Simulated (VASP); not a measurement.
# B9CN9O2 in VASP: further runs, part 2 of 3

VASP 6.6.1. The steps go on from the part before.

### Step 4. Single point, PBEsol

File INCAR:

```
PREC     = Accurate       # precision mode
ENCUT    = 520            # plane-wave cutoff, eV
EDIFF    = 1E-6           # SCF threshold, eV
ISMEAR   = 0              # smearing method
SIGMA    = 0.05           # smearing width, eV
LREAL    = Auto         
LASPH    = True           # aspherical terms in the spheres
NELM     = 100            # most SCF steps
ALGO     = Fast           # electronic algorithm
ISIF     = 2              # what is computed and relaxed
LWAVE    = False          # write WAVECAR
LCHARG   = True           # write CHGCAR
GGA      = PS             # functional
LELF     = True           # ELF
LVHAR    = True         
NBANDS   = 60             # bands
```

File KPOINTS:

```
Automatic mesh
0
Gamma
  2 2 1
```

File POSCAR:

```
B9CN9O2
1.0
    7.5300000000      0.0000000000      0.0000000000
   -3.7650000000      6.5211710000      0.0000000000
    0.0000000000      0.0000000000     11.0000000000
B N C O
9 9 1 2
Direct
    0.0016479184     -0.0077047155      0.0759260240
    0.0016270558      0.3254932159      0.0756578089
    0.0016037874      0.6587815660      0.0759569594
    0.3349256857     -0.0077697951      0.0760016654
    0.3348820955      0.3254968802      0.0758797658
    0.3347483516      0.6586609529      0.0761742326
    0.6684588573     -0.0076012362      0.0761345869
    0.6683022298      0.3255050553      0.0758143184
    0.6683018995      0.6587095520      0.0759834173
    0.2238285827      0.1032900234      0.0758352747
    0.2238167933      0.4366116452      0.0755371592
    0.2238360218      0.7699502056      0.0761003945
    0.5571656831      0.1032798696      0.0759567982
    0.5571750787      0.4366104056      0.0757165922
    0.5571800817      0.7699514327      0.0769492298
    0.8905183107      0.1033135019      0.0754157084
    0.8904963279      0.4366246007      0.0757748285
    0.8904834162      0.7699422159      0.0761022258
    0.6006973567      0.7475796103      0.3902497547
    0.7402432140      0.9145998027      0.3908382774
    0.4612485524      0.5804997109      0.3901770778
```

Potentials or basis: VASP PAW PBE potentials, release 64 (B, N, C, O).

Launch:

```console
$ cat potpaw_PBE.64/B/POTCAR potpaw_PBE.64/N/POTCAR potpaw_PBE.64/C/POTCAR potpaw_PBE.64/O/POTCAR > POTCAR
$ mpirun -np 1 vasp_std > vasp.out
```

OUTCAR:

```text
PREC = Accurate
   ENCUT = 520
   EDIFF = 1E-6
   ISMEAR = 0
   LREAL = Auto
   LASPH = True
   NELM = 100
   ISIF = 2
   GGA = PS

 ion  position               nearest neighbor table
   1  0.002  0.992  0.076-  16 1.45  10 1.45  18 1.45
   2  0.002  0.325  0.076-  16 1.45  11 1.45  17 1.45
   3  0.002  0.659  0.076-  17 1.45  12 1.45  18 1.45
   4  0.335  0.992  0.076-  10 1.45  13 1.45  12 1.45
   5  0.335  0.325  0.076-  11 1.45  10 1.45  14 1.45
   6  0.335  0.659  0.076-  11 1.45  12 1.45  15 1.45
[... 10 lines left out ...]
  17  0.890  0.437  0.076-   3 1.45   8 1.45   2 1.45
  18  0.890  0.770  0.076-   9 1.45   3 1.45   1 1.45
[... 457 lines left out ...]
  Total       -2.1281091     -0.9328092     -0.2591433      0.5474803      0.0079623     -0.0109068
  in kB       -6.3123523     -2.7668789     -0.7686655      1.6239245      0.0236176     -0.0323516
  external PRESSURE =      -3.2826322 kB  Pullay stress =       0.0000000 kB

 VOLUME and BASIS-vectors are now :
 -----------------------------------------------------------------------------
  energy-cutoff  :      520.00
  volume of cell :      540.15
      direct lattice vectors                 reciprocal lattice vectors
     7.530000000  0.000000000  0.000000000     0.132802125  0.076673346  0.000000000
    -3.765000000  6.521171000  0.000000000     0.000000000  0.153346692  0.000000000
     0.000000000  0.000000000 11.000000000     0.000000000  0.000000000  0.090909091

 POSITION                                       TOTAL-FORCE (eV/Angst)
 -----------------------------------------------------------------------------------
     -3.72358      6.47093      0.83519        -0.000919      0.000328      0.001160
     -1.21323      2.12260      0.83224         0.000259     -0.002816      0.002674
     -2.46824      4.29603      0.83553        -0.001144     -0.000573      0.001791
     -1.21376      6.47050      0.83602        -0.000457      0.003630      0.000248
      1.29617      2.12262      0.83468         0.001956     -0.001338      0.001842
      0.04080      4.29524      0.83792         0.001752     -0.001086      0.000334
[... 13 lines left out ...]
      2.13056      5.96426      4.29922         0.244744      0.643726      0.002198
      1.28762      3.78554      4.29195        -0.251676     -0.644500     -0.002578
 -----------------------------------------------------------------------------------
    total drift:                               -0.005427     -0.006929     -0.006069

  FREE ENERGIE OF THE ION-ELECTRON SYSTEM (eV)
  ---------------------------------------------------
  free  energy   TOTEN  =      -188.2202771833 eV

  energy  without entropy=     -188.2202771833  energy(sigma->0) =     -188.22027718
```

OSZICAR:

```text
N       E                     dE             d eps       ncg     rms          rms(c)
DAV:   1     0.721528482939E+03    0.72153E+03   -0.37653E+04   488   0.119E+03
DAV:   2    -0.945618476512E+02   -0.81609E+03   -0.79177E+03   672   0.297E+02
DAV:   3    -0.203009432639E+03   -0.10845E+03   -0.10770E+03   544   0.116E+02
[... 15 lines left out ...]
RMM:  19    -0.188220264455E+03   -0.46838E-04   -0.26068E-05   593   0.176E-02    0.150E-03
RMM:  20    -0.188220272565E+03   -0.81094E-05   -0.10546E-05   590   0.966E-03    0.447E-03
RMM:  21    -0.188220274798E+03   -0.22339E-05   -0.28427E-06   469   0.570E-03    0.679E-04
RMM:  22    -0.188220276478E+03   -0.16795E-05   -0.96150E-07   429   0.304E-03    0.623E-04
RMM:  23    -0.188220277183E+03   -0.70539E-06   -0.22333E-07   403   0.156E-03
   1 F= -.18822028E+03 E0= -.18822028E+03  d E =-.668407E-15
```

stdout:

```text
POSCAR found type information on POSCAR B N C O
 POSCAR found :  4 types and      21 ions
 scaLAPACK will be used
 -----------------------------------------------------------------------------
|                                                                             |
|                                                                             |
|     You enforced a specific xc type in the INCAR file but a different       |
|     I HOPE YOU KNOW WHAT YOU ARE DOING!                                     |
|                                                                             |
 -----------------------------------------------------------------------------

 LDA part: xc-table for (Slater+PW92), standard interpolation
 POSCAR, INCAR and KPOINTS ok, starting setup
 FFT: planning ... GRIDC
 FFT: planning ... GRID_SOFT
 FFT: planning ... GRID
 WAVECAR not read
 entering main loop
```

Run time: 3.3 min. Hardware: 1 thread of AMD EPYC 9R45 (Zen 5), shared host; peak memory 0.58 GiB.

What came out:

* Free energy: -188.2203 eV
* Largest force: 0.692 eV/Å
* Band gap on the k mesh: 4.38 eV, direct

Forces in eV/Å, atoms in the order of the input:
```
B   -0.001  0.000  0.001
B    0.000 -0.003  0.003
B   -0.001 -0.001  0.002
B    0.000  0.004  0.000
B    0.002 -0.001  0.002
B    0.002 -0.001  0.000
B    0.003  0.002 -0.001
B   -0.001  0.000  0.001
B    0.002  0.001 -0.007
N    0.001  0.000 -0.001
N    0.000  0.001 -0.001
N    0.001  0.000  0.001
N    0.000  0.000  0.000
N    0.000  0.000  0.002
N    0.000  0.001  0.006
N    0.001  0.000 -0.001
N    0.001  0.001 -0.001
N    0.000  0.000  0.003
C   -0.002 -0.003 -0.009
O    0.245  0.644  0.002
O   -0.252 -0.644 -0.003
```

Caveat: the k mesh is coarse (spacing up to 0.48 Å⁻¹), so the values aren't converged; the standard files for N, O and F lose accuracy on very short bonds; the PAW data sets were made with another functional, which shifts forces and pressure a little.

### Step 5. Single point, PBEsol

File INCAR:

```
PREC     = Accurate       # precision mode
ENCUT    = 520            # plane-wave cutoff, eV
EDIFF    = 1E-6           # SCF threshold, eV
ISMEAR   = 0              # smearing method
SIGMA    = 0.05           # smearing width, eV
LREAL    = Auto         
LASPH    = T              # aspherical terms in the spheres
NELM     = 100            # most SCF steps
ALGO     = Fast           # electronic algorithm
ISIF     = 2              # what is computed and relaxed
LWAVE    = F              # write WAVECAR
LCHARG   = T              # write CHGCAR
GGA      = PS             # functional
LELF     = T              # ELF
LVHAR    = T            
NBANDS   = 60             # bands
```

File KPOINTS:

```
regular mesh
0
Gamma
  2 2 1
```

File POSCAR:

```
B9CN9O2
1.0
    7.5300000000      0.0000000000      0.0000000000
   -3.7650000000      6.5211710000      0.0000000000
    0.0000000000      0.0000000000     11.0000000000
B N C O
9 9 1 2
Direct
    0.0016478900     -0.0077047512      0.0759260000
    0.0016270922      0.3254932281      0.0756578182
    0.0016037789      0.6587815287      0.0759570000
    0.3349257391     -0.0077697702      0.0760016364
    0.3348820532      0.3254969085      0.0758797273
    0.3347484274      0.6586609982      0.0761742727
    0.6684588743     -0.0076012422      0.0761345455
    0.6683021859      0.3255050358      0.0758143636
    0.6683019493      0.6587096091      0.0759834545
    0.2238285515      0.1032900379      0.0758352727
    0.2238168299      0.4366116147      0.0755371818
    0.2238360626      0.7699502129      0.0761003636
    0.5571657221      0.1032799171      0.0759568182
    0.5571750479      0.4366103879      0.0757165455
    0.5571801023      0.7699514397      0.0769492727
    0.8905183702      0.1033135000      0.0754157273
    0.8904963883      0.4366246492      0.0757748182
    0.8904834700      0.7699422389      0.0761022727
    0.6006973385      0.7475795375      0.3902497273
    0.7402432171      0.9145998472      0.3908382727
    0.4612485366      0.5804997293      0.3901770909
```

Potentials or basis: VASP PAW PBE potentials, release 64 (B, N, C, O).

Launch:

```console
$ cat potpaw_PBE.64/B/POTCAR potpaw_PBE.64/N/POTCAR potpaw_PBE.64/C/POTCAR potpaw_PBE.64/O/POTCAR > POTCAR
$ mpirun -np 1 vasp_std > vasp.out
```

OUTCAR:

```text
PREC = Accurate
   ENCUT = 520
   EDIFF = 1E-6
   ISMEAR = 0
   LREAL = Auto
   LASPH = T
   NELM = 100
   ISIF = 2
   GGA = PS

 ion  position               nearest neighbor table
   1  0.002  0.992  0.076-  16 1.45  10 1.45  18 1.45
   2  0.002  0.325  0.076-  16 1.45  11 1.45  17 1.45
   3  0.002  0.659  0.076-  17 1.45  12 1.45  18 1.45
   4  0.335  0.992  0.076-  10 1.45  13 1.45  12 1.45
   5  0.335  0.325  0.076-  11 1.45  10 1.45  14 1.45
   6  0.335  0.659  0.076-  11 1.45  12 1.45  15 1.45
[... 10 lines left out ...]
  17  0.890  0.437  0.076-   3 1.45   8 1.45   2 1.45
  18  0.890  0.770  0.076-   9 1.45   3 1.45   1 1.45
  19  0.601  0.748  0.390-  21 1.17  20 1.17
  20  0.740  0.915  0.391-  19 1.17
  21  0.461  0.580  0.390-  19 1.17

  LATTYP: Found a hexagonal cell.
 ALAT       =     7.5300000000
 C/A-ratio  =     1.4608233732

  Lattice vectors:

 A1 = (   7.5300000000,   0.0000000000,   0.0000000000)
 A2 = (  -3.7650000000,   6.5211710000,   0.0000000000)
 A3 = (   0.0000000000,   0.0000000000,  11.0000000000)

Analysis of symmetry for initial positions (statically):
=====================================================================
 Subroutine PRICEL returns:
 Original cell was already a primitive cell.

 Routine SETGRP: Setting up the symmetry group for a
 hexagonal supercell.

 Subroutine GETGRP returns: Found  1 space group operations
 (whereof  1 operations were pure point group operations)
 out of a pool of 24 trial point group operations.

The static configuration has the point symmetry C_1 .

Analysis of symmetry for dynamics (positions and initial velocities):
=====================================================================
 Subroutine PRICEL returns:
 Original cell was already a primitive cell.

 Routine SETGRP: Setting up the symmetry group for a
 hexagonal supercell.
[... 145 lines left out ...]
  Thomas-Fermi vector in A             =   2.016289
   LORBIT       =      0    0 simple, 1 ext, 2 COOP (PROOUT), +10 PAW based schemes
   GGA     = PS    functional components
   LHFCALC =     F    Hartree Fock is set to
   AEXX    =    0.0000 exact exchange contribution
   IVDW    =     0    specifies the selected vdW correction
   LEPSILON=     F    determine dielectric tensor
   LRPA    =     F    only Hartree local field effects (RPA)
 non-spin polarized calculation
 RMM-DIIS sequential band-by-band and
 Gauss-broadening in eV      SIGMA  =   0.05
  energy-cutoff  :      520.00
  volume of cell :      540.15
 maximum number of plane-waves:     14526
   NGX = 29   NGY = 29   NGZ = 41

 number of electron      87.9999998 magnetization

 Free energy of the ion-electron system (eV)
  ---------------------------------------------------
  ext. energy  EPLUGINS =         0.00000000
  ---------------------------------------------------
  free energy    TOTEN  =      -188.22027731 eV

  energy without entropy =     -188.22027731  energy(sigma->0) =     -188.22027731

 E-fermi :  -2.7873     XC(G=0):  -4.5963

 val. band max:       -3.0615027961   @ k =   0.0000   0.0000   0.0000
 cond. band min:       1.3190578005   @ k =   0.0000   0.0000   0.0000
 fundamental gap:      4.3805605966
 Fermi energy:        -2.7872868040

 k-point     1 :       0.0000    0.0000    0.0000
  band No.  band energies     occupation
      1     -26.2658      2.00000
      2     -25.2642      2.00000
      3     -20.6542      2.00000
      4     -18.7242      2.00000
      5     -18.7157      2.00000
      6     -18.7115      2.00000
[... 225 lines left out ...]
     55       3.8087      0.00000
     56       4.1060      0.00000
 [bands above 56 left out]

------------------------ aborting loop because EDIFF is reached ----------------------------------------

  FORCE on cell =-STRESS in cart. coord.  units (eV):
  Direction    XX          YY          ZZ          XY          YZ          ZX
  --------------------------------------------------------------------------------------
  -------------------------------------------------------------------------------------
  Total       -2.1281158     -0.9328283     -0.2591449      0.5474607      0.0079621     -0.0109068
  in kB       -6.3123721     -2.7669354     -0.7686701      1.6238663      0.0236170     -0.0323514
  external PRESSURE =      -3.2826592 kB  Pullay stress =       0.0000000 kB

 VOLUME and BASIS-vectors are now :
 -----------------------------------------------------------------------------
  energy-cutoff  :      520.00
  volume of cell :      540.15
      direct lattice vectors                 reciprocal lattice vectors
     7.530000000  0.000000000  0.000000000     0.132802125  0.076673346  0.000000000
    -3.765000000  6.521171000  0.000000000     0.000000000  0.153346692  0.000000000
     0.000000000  0.000000000 11.000000000     0.000000000  0.000000000  0.090909091

 POSITION                                       TOTAL-FORCE (eV/Angst)
 -----------------------------------------------------------------------------------
     -3.72358      6.47093      0.83519        -0.000904      0.000340      0.001168
     -1.21323      2.12260      0.83224         0.000260     -0.002817      0.002674
     -2.46824      4.29603      0.83553        -0.001134     -0.000555      0.001784
     -1.21376      6.47050      0.83602        -0.000477      0.003630      0.000251
      1.29617      2.12262      0.83468         0.001978     -0.001353      0.001847
      0.04080      4.29524      0.83792         0.001740     -0.001103      0.000329
[... 13 lines left out ...]
      2.13056      5.96426      4.29922         0.244725      0.643669      0.002195
      1.28762      3.78554      4.29195        -0.251688     -0.644540     -0.002580
 -----------------------------------------------------------------------------------
    total drift:                               -0.005426     -0.006930     -0.006069

  FREE ENERGIE OF THE ION-ELECTRON SYSTEM (eV)
  ---------------------------------------------------
  free  energy   TOTEN  =      -188.2202773090 eV

  energy  without entropy=     -188.2202773090  energy(sigma->0) =     -188.22027731
```

OSZICAR:

```text
N       E                     dE             d eps       ncg     rms          rms(c)
DAV:   1     0.721528475562E+03    0.72153E+03   -0.37653E+04   488   0.119E+03
DAV:   2    -0.945618480022E+02   -0.81609E+03   -0.79177E+03   672   0.297E+02
DAV:   3    -0.203009432079E+03   -0.10845E+03   -0.10770E+03   544   0.116E+02
[... 15 lines left out ...]
RMM:  19    -0.188220264588E+03   -0.46843E-04   -0.26067E-05   593   0.176E-02    0.150E-03
RMM:  20    -0.188220272690E+03   -0.81017E-05   -0.10538E-05   590   0.966E-03    0.446E-03
RMM:  21    -0.188220274925E+03   -0.22347E-05   -0.28391E-06   469   0.569E-03    0.680E-04
RMM:  22    -0.188220276604E+03   -0.16795E-05   -0.96176E-07   429   0.304E-03    0.623E-04
RMM:  23    -0.188220277309E+03   -0.70484E-06   -0.22320E-07   403   0.156E-03
   1 F= -.18822028E+03 E0= -.18822028E+03  d E =-.668391E-15
```

stdout:

```text
POSCAR found type information on POSCAR B N C O
 POSCAR found :  4 types and      21 ions
 scaLAPACK will be used
 -----------------------------------------------------------------------------
|                                                                             |
|                                                                             |
|     You enforced a specific xc type in the INCAR file but a different       |
|     I HOPE YOU KNOW WHAT YOU ARE DOING!                                     |
|                                                                             |
 -----------------------------------------------------------------------------

 LDA part: xc-table for (Slater+PW92), standard interpolation
 POSCAR, INCAR and KPOINTS ok, starting setup
 FFT: planning ... GRIDC
 FFT: planning ... GRID_SOFT
 FFT: planning ... GRID
 WAVECAR not read
 entering main loop
```

It took 3 min on 1 thread of AMD EPYC 9R45 (Zen 5), shared host; peak memory 0.57 GiB.

What came out:

```
Free energy            : -188.2203 eV
Largest force          : 0.692 eV/Å
Band gap on the k mesh : 4.38 eV, direct
```

Forces in eV/Å, atoms in the order of the input:
```
B   -0.001  0.000  0.001
B    0.000 -0.003  0.003
B   -0.001 -0.001  0.002
B    0.000  0.004  0.000
B    0.002 -0.001  0.002
B    0.002 -0.001  0.000
B    0.003  0.002 -0.001
B   -0.001  0.000  0.001
B    0.002  0.001 -0.007
N    0.001  0.000 -0.001
N    0.000  0.001 -0.001
N    0.001  0.000  0.001
N    0.000  0.000  0.000
N    0.000  0.000  0.002
N    0.000  0.001  0.006
N    0.001  0.000 -0.001
N    0.001  0.001 -0.001
N    0.000  0.000  0.003
C   -0.002 -0.003 -0.009
O    0.245  0.644  0.002
O   -0.252 -0.645 -0.003
```

Levels at points of the mesh, in eV from the valence-band top:
```csv
k point,band 41,band 42,band 43,band 44,band 45,band 46,band 47,band 48
"(0.00, 0.00, 0.00)",-1.33,-1.33,-0.01,0.00,4.38,4.60,4.62,5.48
"(0.50, 0.00, 0.00)",-1.08,-1.08,-1.07,-0.91,4.71,5.02,5.34,5.40
"(0.00, 0.50, 0.00)",-1.08,-1.07,-1.07,-0.91,4.71,4.99,5.32,5.40
"(0.50, 0.50, 0.00)",-1.08,-1.08,-1.07,-0.91,4.71,5.06,5.30,5.39
```

Caveat: the k mesh is coarse (spacing up to 0.48 Å⁻¹), so the values aren't converged; the standard files for N, O and F lose accuracy on very short bonds; the PAW data sets were made with another functional, which shifts forces and pressure a little. PBEsol gaps usually lie below the measured ones, often by a third to a half.

(Continued in part 3 of 3.)
